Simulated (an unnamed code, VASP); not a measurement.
## HfTe2 in two plane-wave programs

Wanted: the spread between two codes on one cell, functional and k mesh. The cell is taken from a series of runs on this material, whose earlier steps may have relaxed, scaled, displaced or heated it; both programs get it as it stands.

Main program and level: unnamed code; plane waves, with VASP 6.6.1 beside it; PBEsol.

## Step 1: Starting point

The cell holds 3 atoms: 1 Hf and 2 Te. Cell: a = 3.841 Å, b = 3.841 Å, c = 30.424 Å, α = 90.0°, β = 90.0°, γ = 120.0°. Vacuum lies along c.

As a file:

```xyz
3
Lattice="3.8415 0.0000 0.0000 -1.9207 3.3268 0.0000 0.0000 0.0000 30.4240" Properties=species:S:1:pos:R:3
Hf    0.0000    0.0000   10.0000
Te    0.0000    2.2179   11.7981
Te    1.9207    1.1089    8.2019
```

## Step 2: VASP: zone-centre phonons, PBEsol

Second derivatives magnify differences that forces hide, and they need a tight electronic threshold.

Lines of VASP's logs that name or quote its potential files are left out.

The input, INCAR:

```
SYSTEM = HfTe2
PREC = Accurate
ENCUT = 500
EDIFF = 1E-08
NELM = 120
ISMEAR = 1
SIGMA = 0.2
LREAL = .FALSE.
ALGO = Normal
GGA = PS
NBANDS = 17
LASPH = .TRUE.
LORBIT = 11
LWAVE = .FALSE.
LCHARG = .FALSE.
ISIF = 2
IBRION = 8
GGA_COMPAT = .FALSE.
NELMDL = -8
KPAR = 2
```

The input, POSCAR:

```
HfTe2
1.0
    3.8414815298      0.0000000000      0.0000000000
   -1.9207407649      3.3268205929      0.0000000000
    0.0000000000      0.0000000000     30.4240000000
Hf Te
1 2
Direct
    0.0000000000      0.0000000000      0.3286878780
    0.3333333333      0.6666666667      0.3877894689
    0.6666666667      0.3333333333      0.2695862871
```

The input, KPOINTS:

```
Automatic mesh
0
Gamma
12 12 1
0 0 0
```

Potentials, in the order of the species: Hf_pv and Te (PBE family, release 64).

The run is started by

```console
> mpirun -np 2 vasp_std
```

Numbers of over 12 decimals in the logs are rounded to 6 here.

Output:

```text
[banner, memory and clock lines left out]
running    2 mpi-ranks, on    1 nodes
 distrk:  each k-point on    1 cores,    2 groups
 distr:  one band on    1 cores,    1 groups

 POSCAR found type information on POSCAR HfTe
 POSCAR found :  2 types and       3 ions
|                                                                             |
|               ----> ADVICE to this user running VASP <----                  |
|                                                                             |
|     You enforced a specific xc type in the INCAR file but a different       |
|     [... a line on the potential file left out ...]
|     I HOPE YOU KNOW WHAT YOU ARE DOING!                                     |
|                                                                             |

 LDA part: xc-table for (Slater+PW92), standard interpolation
 POSCAR, INCAR and KPOINTS ok, starting setup
 FFT: planning ... GRIDC
 FFT: planning ... GRID_SOFT
 FFT: planning ... GRID
 WAVECAR not read
 entering main loop
       N       E                     dE             d eps       ncg     rms          rms(c)
DAV:   1     0.945266085475E+02    0.94527E+02   -0.85126E+03   806   0.863E+02
DAV:   2    -0.112328976998E+02   -0.10576E+03   -0.10392E+03   871   0.150E+02
DAV:   3    -0.205005310950E+02   -0.92676E+01   -0.92314E+01   949   0.439E+01
DAV:   4    -0.207302794293E+02   -0.22975E+00   -0.22951E+00  1049   0.768E+00
DAV:   5    -0.207328419462E+02   -0.25625E-02   -0.25619E-02  1033   0.850E-01
DAV:   6    -0.207329104733E+02   -0.68527E-04   -0.68524E-04  1066   0.952E-02
DAV:   7    -0.207329118217E+02   -0.13484E-05   -0.13483E-05  1019   0.144E-02
DAV:   8    -0.207329118632E+02   -0.41459E-07   -0.41285E-07  1067   0.195E-03    0.457E+01
DAV:   9    -0.200029477693E+02    0.72996E+00   -0.23858E+00   694   0.669E+00    0.314E+01
DAV:  10    -0.199274102718E+02    0.75537E-01   -0.15085E+00   822   0.621E+00    0.832E+00
DAV:  11    -0.198643137462E+02    0.63097E-01   -0.29769E-01   791   0.255E+00    0.827E-01
DAV:  12    -0.198629250469E+02    0.13887E-02   -0.26283E-02   922   0.799E-01    0.961E-01
DAV:  13    -0.198619521469E+02    0.97290E-03   -0.65231E-03   897   0.392E-01    0.343E-01
DAV:  14    -0.198621226792E+02   -0.17053E-03   -0.66286E-04   804   0.128E-01    0.225E-01
[...]
DAV:  23    -0.198628355823E+02   -0.89773E-05   -0.22088E-07   767   0.108E-03    0.118E-03
DAV:  24    -0.198628404741E+02   -0.48918E-05   -0.15223E-07   798   0.820E-04    0.487E-04
DAV:  25    -0.198628429019E+02   -0.24278E-05   -0.51483E-08   790   0.566E-04    0.684E-04
DAV:  26    -0.198628432257E+02   -0.32381E-06   -0.14401E-09   767   0.154E-04    0.239E-04
DAV:  27    -0.198628435159E+02   -0.29019E-06   -0.15900E-09   604   0.136E-04    0.989E-05
DAV:  28    -0.198628435527E+02   -0.36791E-07    0.43013E-10   706   0.450E-05    0.431E-05
DAV:  29    -0.198628435819E+02   -0.29201E-07    0.49698E-10   559   0.330E-05    0.286E-05
DAV:  30    -0.198628435872E+02   -0.53556E-08    0.59977E-10   565   0.152E-05
   1 F= -.19862844E+02 E0= -.19863349E+02  d E =0.151655E-02
 Linear response reoptimize wavefunctions to high precision
DAV:   1    -0.198628435896E+02   -0.24215E-08    0.61685E-10   597   0.849E-06
DAV:   2    -0.198628435896E+02    0.28194E-10    0.62963E-10   468   0.374E-06
 Linear response DOF=           4
 Linear response progress:
  Degree of freedom:   1/  4
       N       E                     dE             d eps       ncg     rms          rms(c)
RMM:   1    -0.214371420311E+00   -0.21437E+00    0.48212E+00  1595   0.132E+01
RMM:   2    -0.223248528501E+00   -0.88771E-02   -0.40021E-02  2242   0.126E+00    0.430E-01
RMM:   3    -0.222878166864E+00    0.37036E-03   -0.22135E-03  3130   0.227E-01    0.130E-01
RMM:   4    -0.222589986147E+00    0.28818E-03   -0.19436E-04  3208   0.672E-02    0.113E-01
RMM:   5    -0.222263937943E+00    0.32605E-03   -0.42937E-05  2954   0.409E-02    0.112E-02
RMM:   6    -0.222224960362E+00    0.38978E-04   -0.46021E-06  3423   0.127E-02    0.291E-03
RMM:   7    -0.222231790722E+00   -0.68304E-05   -0.10497E-06  3110   0.447E-03    0.311E-03
RMM:   8    -0.222231448904E+00    0.34182E-06   -0.23993E-07  3396   0.150E-03    0.214E-03
RMM:   9    -0.222231116950E+00    0.33195E-06    0.11068E-07  3381   0.612E-04    0.603E-04
RMM:  10    -0.222230820262E+00    0.29669E-06    0.23723E-07  3523   0.262E-04    0.320E-04
RMM:  11    -0.222230821683E+00   -0.14207E-08    0.25859E-07  3526   0.121E-04    0.271E-04
RMM:  12    -0.222230822522E+00   -0.83935E-09    0.12444E-07  3331   0.699E-05    0.101E-04
RMM:  13    -0.222230836358E+00   -0.13835E-07    0.31001E-08  3487   0.382E-05    0.242E-04
RMM:  14    -0.222230825529E+00    0.10828E-07    0.26809E-08  3426   0.231E-05    0.320E-04
RMM:  15    -0.222230813972E+00    0.11557E-07    0.70797E-09  3156   0.139E-05    0.300E-04
RMM:  16    -0.222230786424E+00    0.27547E-07    0.45333E-09  3379   0.109E-05    0.256E-04
RMM:  17    -0.222230734735E+00    0.51689E-07    0.14639E-09  3499   0.108E-05    0.180E-04
RMM:  18    -0.222230712956E+00    0.21779E-07    0.18455E-09  3627   0.661E-06    0.147E-04
RMM:  19    -0.222230689822E+00    0.23134E-07    0.62456E-11  3512   0.540E-06    0.109E-04
RMM:  20    -0.222230638839E+00    0.50983E-07    0.75900E-11  3519   0.819E-06    0.277E-05
RMM:  21    -0.222230626782E+00    0.12057E-07   -0.74557E-10  3478   0.434E-06    0.602E-06
RMM:  22    -0.222230625661E+00    0.11214E-08   -0.45605E-10  2266   0.268E-06    0.327E-06
 first order change of Fermi-energy  -0.71279E-03
 force on displaced ion       1 direction 1 :  -4.005   0.000   0.000
 Linear response progress:
  Degree of freedom:   2/  4
       N       E                     dE             d eps       ncg     rms          rms(c)
RMM:   1    -0.259938844697E+00   -0.25994E+00    0.52740E+00   713   0.135E+01
RMM:   2    -0.269191597306E+00   -0.92528E-02   -0.42765E-02   991   0.127E+00    0.468E-01
RMM:   3    -0.268427651894E+00    0.76395E-03   -0.26218E-03  1367   0.271E-01    0.214E-01
RMM:   4    -0.268128296098E+00    0.29936E-03   -0.28758E-04  1432   0.838E-02    0.159E-01
RMM:   5    -0.267716970675E+00    0.41133E-03   -0.10785E-04  1300   0.563E-02    0.216E-02
RMM:   6    -0.267685483293E+00    0.31487E-04   -0.20324E-05  1443   0.201E-02    0.846E-03
RMM:   7    -0.267697238804E+00   -0.11756E-04   -0.14155E-06  1470   0.795E-03    0.636E-03
RMM:   8    -0.267712069787E+00   -0.14831E-04    0.81653E-06  1430   0.608E-03    0.245E-03
RMM:   9    -0.267709884321E+00    0.21855E-05    0.95649E-06  1370   0.294E-03    0.124E-03
RMM:  10    -0.267708881387E+00    0.10029E-05    0.97530E-06  1353   0.219E-03    0.118E-03
RMM:  11    -0.267709600912E+00   -0.71953E-06    0.47008E-06  1424   0.117E-03    0.545E-04
RMM:  12    -0.267709071329E+00    0.52958E-06    0.33357E-06  1271   0.755E-04    0.267E-04
RMM:  13    -0.267708411787E+00    0.65954E-06    0.23895E-06  1338   0.566E-04    0.303E-04
RMM:  14    -0.267708482524E+00   -0.70737E-07    0.15362E-06  1341   0.314E-04    0.218E-04
RMM:  15    -0.267708431019E+00    0.51504E-07    0.87034E-07  1362   0.215E-04    0.992E-05
RMM:  16    -0.267708497038E+00   -0.66019E-07    0.71168E-07  1388   0.185E-04    0.156E-04
RMM:  17    -0.267708500352E+00   -0.33142E-08    0.38439E-07  1389   0.896E-05    0.109E-04
RMM:  18    -0.267708466002E+00    0.34350E-07    0.22217E-07  1377   0.703E-05    0.680E-05
RMM:  19    -0.267708428050E+00    0.37952E-07    0.12895E-07  1443   0.451E-05    0.406E-05
RMM:  20    -0.267708414370E+00    0.13680E-07    0.89356E-08  1446   0.248E-05    0.183E-05
RMM:  21    -0.267708399337E+00    0.15033E-07    0.54810E-08  1375   0.175E-05    0.743E-06
RMM:  22    -0.267708393122E+00    0.62151E-08    0.42543E-08  1333   0.112E-05    0.313E-06
 first order change of Fermi-energy   0.25056E-03
 force on displaced ion       1 direction 3 :   0.000   0.000 -13.232
 Linear response progress:
  Degree of freedom:   3/  4
       N       E                     dE             d eps       ncg     rms          rms(c)
RMM:   1    -0.422117476501E-01   -0.42212E-01    0.44049E-02  6141   0.102E+00
RMM:   2    -0.428796646665E-01   -0.66792E-03   -0.22030E-03  4769   0.245E-01    0.275E-01
RMM:   3    -0.429776755223E-01   -0.98011E-04   -0.27324E-04  4464   0.885E-02    0.171E-01
RMM:   4    -0.431594344742E-01   -0.18176E-03   -0.85230E-05  4426   0.506E-02    0.120E-02
RMM:   5    -0.431468281978E-01    0.12606E-04   -0.56000E-06  4663   0.133E-02    0.690E-03
RMM:   6    -0.431334657579E-01    0.13362E-04   -0.87762E-07  4652   0.529E-03    0.282E-03
RMM:   7    -0.431329584061E-01    0.50735E-06   -0.75698E-08  4941   0.152E-03    0.205E-03
RMM:   8    -0.431315900721E-01    0.13683E-05   -0.23532E-09  4667   0.551E-04    0.595E-04
RMM:   9    -0.431319096651E-01   -0.31959E-06   -0.10757E-08  4944   0.197E-04    0.335E-04
RMM:  10    -0.431319275579E-01   -0.17893E-07    0.31343E-09  4865   0.743E-05    0.879E-05
RMM:  11    -0.431319145985E-01    0.12959E-07    0.66718E-09  4935   0.253E-05    0.323E-05
RMM:  12    -0.431318879796E-01    0.26619E-07   -0.87781E-10  4648   0.109E-05    0.522E-06
RMM:  13    -0.431318854543E-01    0.25253E-08   -0.32350E-09  4951   0.494E-06    0.123E-06
 first order change of Fermi-energy   0.26177E-03
 force on displaced ion       2 direction 1 :  -3.383  -0.000   0.001
 Linear response progress:
  Degree of freedom:   4/  4
       N       E                     dE             d eps       ncg     rms          rms(c)
RMM:   1    -0.791965078978E-01   -0.79197E-01    0.69208E-02  1554   0.109E+00
RMM:   2    -0.792613895157E-01   -0.64882E-04   -0.25977E-03  1221   0.263E-01    0.458E-01
RMM:   3    -0.791733555038E-01    0.88034E-04   -0.46287E-04  1136   0.107E-01    0.250E-01
RMM:   4    -0.791885787670E-01   -0.15223E-04   -0.79338E-05  1127   0.456E-02    0.657E-02
RMM:   5    -0.791975088257E-01   -0.89301E-05   -0.14540E-05  1105   0.191E-02    0.137E-02
RMM:   6    -0.791851186811E-01    0.12390E-04   -0.15892E-06  1189   0.685E-03    0.692E-03
RMM:   7    -0.791810411838E-01    0.40775E-05   -0.33683E-07  1210   0.276E-03    0.226E-03
RMM:   8    -0.791845603384E-01   -0.35192E-05   -0.48886E-08  1157   0.131E-03    0.191E-03
RMM:   9    -0.791853187260E-01   -0.75839E-06   -0.89473E-09  1202   0.494E-04    0.468E-04
RMM:  10    -0.791857736011E-01   -0.45488E-06   -0.85863E-09  1184   0.251E-04    0.294E-04
RMM:  11    -0.791869154027E-01   -0.11418E-05   -0.18122E-08  1186   0.296E-04    0.307E-04
RMM:  12    -0.791870573595E-01   -0.14196E-06   -0.20189E-09  1225   0.965E-05    0.165E-04
RMM:  13    -0.791876857160E-01   -0.62836E-06   -0.15737E-08  1228   0.238E-04    0.140E-04
RMM:  14    -0.791877043939E-01   -0.18678E-07   -0.17992E-08  1234   0.536E-05    0.424E-05
RMM:  15    -0.791877877396E-01   -0.83346E-07   -0.28886E-08  1252   0.790E-05    0.365E-05
RMM:  16    -0.791877918618E-01   -0.41222E-08    0.14925E-08  1190   0.231E-05    0.379E-05
 first order change of Fermi-energy  -0.88065E-01
 force on displaced ion       2 direction 3 :   0.000  -0.000  -8.330
 Linear response finished
```

Parts of OUTCAR (step 2):

```text
ion  position               nearest neighbor table
   1  0.000  0.000  0.329-   3 2.86   2 2.86   3 2.86   2 2.86   3 2.86   2 2.86
   2  0.333  0.667  0.388-   1 2.86   1 2.86   1 2.86
   3  0.667  0.333  0.270-   1 2.86   1 2.86   1 2.86

  LATTYP: Found a hexagonal cell.
 ALAT       =     3.8414815298
 C/A-ratio  =     7.9198610651

 Subroutine GETGRP returns: Found 12 space group operations
 (whereof  6 operations were pure point group operations)

The static configuration has the point symmetry C_3v.
 The point group associated with its full space group is D_3d.

 Found     19 irreducible k-points:

   k-points           NKPTS =     19   k-points in BZ     NKDIM =     19   number of bands    NBANDS=     17

   dimension x,y,z NGX =    28 NGY =   28 NGZ =  224
   dimension x,y,z NGXF=    56 NGYF=   56 NGZF=  448

   ENCUT  =  500.0 eV  36.75 Ry    6.06 a.u.   7.00  7.00 55.47*2*pi/ulx,y,z

   NELECT =      22.0000    total number of electrons

 k-points in reciprocal lattice and weights: Automatic mesh
   0.00000000  0.00000000  0.00000000       0.007
   0.08333333  0.00000000  0.00000000       0.042
   0.16666667  0.00000000  0.00000000       0.042
   0.25000000  0.00000000  0.00000000       0.042
   0.33333333  0.00000000  0.00000000       0.042
   0.41666667  0.00000000  0.00000000       0.042
   0.50000000  0.00000000  0.00000000       0.021
   0.08333333  0.08333333  0.00000000       0.042
   0.16666667  0.08333333  0.00000000       0.083
[...]
0.33333333  0.25000000  0.00000000       0.083
   0.33333333  0.33333333  0.00000000       0.014

 average (electrostatic) potential at core
       1 -45.1926       2 -96.1546       3 -96.1546

  Total        0.4771563      0.4771563     -0.0399839      0.0000000      0.0000000      0.0000000
  in kB        1.9661961      1.9661961     -0.1647600      0.0000000      0.0000000      0.0000000
  external PRESSURE =       1.2558774 kB  Pullay stress =       0.0000000 kB

  energy-cutoff  :      500.00
  volume of cell :      388.82
      direct lattice vectors                 reciprocal lattice vectors
     3.841481530  0.000000000  0.000000000     0.260316233  0.150293647  0.000000000
    -1.920740765  3.326820593  0.000000000     0.000000000  0.300587294  0.000000000
     0.000000000  0.000000000 30.424000000     0.000000000  0.000000000  0.032868788

 POSITION                                       TOTAL-FORCE (eV/Angst)
 -----------------------------------------------------------------------------------
      0.00000      0.00000     10.00000         0.000000      0.000000      0.000000
     -0.00000      2.21788     11.79811         0.000000     -0.000000     -0.009176
      1.92074      1.10894      8.20189         0.000000      0.000000      0.009176
 -----------------------------------------------------------------------------------
    total drift:                               -0.000000     -0.000000      0.000003

 Eigenvectors and eigenvalues of the dynamical matrix
 ----------------------------------------------------

   1 f  =    5.549189 THz    34.866583 2PiTHz  185.101021 cm-1    22.949591 meV
             X         Y         Z           dx          dy          dz
      0.000000  0.000000 10.000000    -0.000000   -0.000000   -0.767065
     -0.000000  2.217880 11.798107    -0.000000   -0.000000    0.453658
      1.920741  1.108940  8.201893     0.000000    0.000000    0.453658

   2 f  =    4.385764 THz    27.556565 2PiTHz  146.293326 cm-1    18.138053 meV
             X         Y         Z           dx          dy          dz
      0.000000  0.000000 10.000000    -0.000000   -0.000000   -0.000000
     -0.000000  2.217880 11.798107    -0.000000   -0.000000    0.707107
      1.920741  1.108940  8.201893     0.000000    0.000000   -0.707107

   3 f  =    3.052691 THz    19.180623 2PiTHz  101.826809 cm-1    12.624910 meV
             X         Y         Z           dx          dy          dz
      0.000000  0.000000 10.000000     0.767118    0.000004   -0.000000
     -0.000000  2.217880 11.798107    -0.453613   -0.000002    0.000000
      1.920741  1.108940  8.201893    -0.453613   -0.000002    0.000000

   4 f  =    3.052691 THz    19.180623 2PiTHz  101.826809 cm-1    12.624910 meV
             X         Y         Z           dx          dy          dz
      0.000000  0.000000 10.000000    -0.000004    0.767118    0.000000
     -0.000000  2.217880 11.798107     0.000002   -0.453613    0.000000
      1.920741  1.108940  8.201893     0.000002   -0.453613    0.000000

   5 f  =    3.020604 THz    18.979017 2PiTHz  100.756515 cm-1    12.492210 meV
             X         Y         Z           dx          dy          dz
      0.000000  0.000000 10.000000    -0.000000   -0.000000    0.000000
     -0.000000  2.217880 11.798107    -0.707107    0.000003   -0.000000
      1.920741  1.108940  8.201893     0.707107   -0.000003   -0.000000

   6 f  =    3.020604 THz    18.979017 2PiTHz  100.756515 cm-1    12.492210 meV
             X         Y         Z           dx          dy          dz
      0.000000  0.000000 10.000000     0.000000   -0.000000    0.000000
     -0.000000  2.217880 11.798107     0.000003    0.707107    0.000000
      1.920741  1.108940  8.201893    -0.000003   -0.707107    0.000000

   7 f/i=    0.000096 THz     0.000601 2PiTHz    0.003191 cm-1     0.000396 meV
             X         Y         Z           dx          dy          dz
      0.000000  0.000000 10.000000     0.639064    0.055926    0.000000
     -0.000000  2.217880 11.798107     0.540369    0.047289    0.000000
      1.920741  1.108940  8.201893     0.540369    0.047289    0.000000

   8 f/i=    0.000096 THz     0.000601 2PiTHz    0.003191 cm-1     0.000396 meV
             X         Y         Z           dx          dy          dz
      0.000000  0.000000 10.000000    -0.055926    0.639064   -0.000000
     -0.000000  2.217880 11.798107    -0.047289    0.540369   -0.000000
      1.920741  1.108940  8.201893    -0.047289    0.540369   -0.000000

   9 f/i=    0.000283 THz     0.001776 2PiTHz    0.009431 cm-1     0.001169 meV
             X         Y         Z           dx          dy          dz
      0.000000  0.000000 10.000000    -0.000000    0.000000    0.641569
     -0.000000  2.217880 11.798107    -0.000000    0.000000    0.542397
      1.920741  1.108940  8.201893    -0.000000    0.000000    0.542397

 ELASTIC MODULI CONTR FROM IONIC RELAXATION (kBar)
 Direction    XX          YY          ZZ          XY          YZ          ZX
 --------------------------------------------------------------------------------
 XX         -70.0766    -36.6942   -119.6820      0.0000     46.2789     -0.0000
 YY         -36.6942    -70.0766   -119.6820      0.0000    -46.2789     -0.0000
 ZZ        -119.6820   -119.6820   -268.3091      0.0000     -0.0000     -0.0000
 XY           0.0000      0.0000      0.0000    -16.6912      0.0000     41.7965
 YZ          46.2789    -46.2789     -0.0000      0.0000   -128.3156     -0.0000
 ZX          -0.0000     -0.0000     -0.0000     41.7965     -0.0000   -104.6629
 --------------------------------------------------------------------------------
```

[end of part 1 of 2]

[Lines on the potential files, build, host, timing and source positions are cut from VASP's logs without a mark.]

[Logs are printed without paths, hosts, clocks, repeated set-up lines and the standing remarks that a program may print on its own settings, such as how far it seeks lower states.]

[Hosts, paths, dates, database ids (printed as entryN), source tags and the programs' standing remarks are cut or masked in the printed files.]

[VASP runs that did not converge can be left out without a line of their own.]
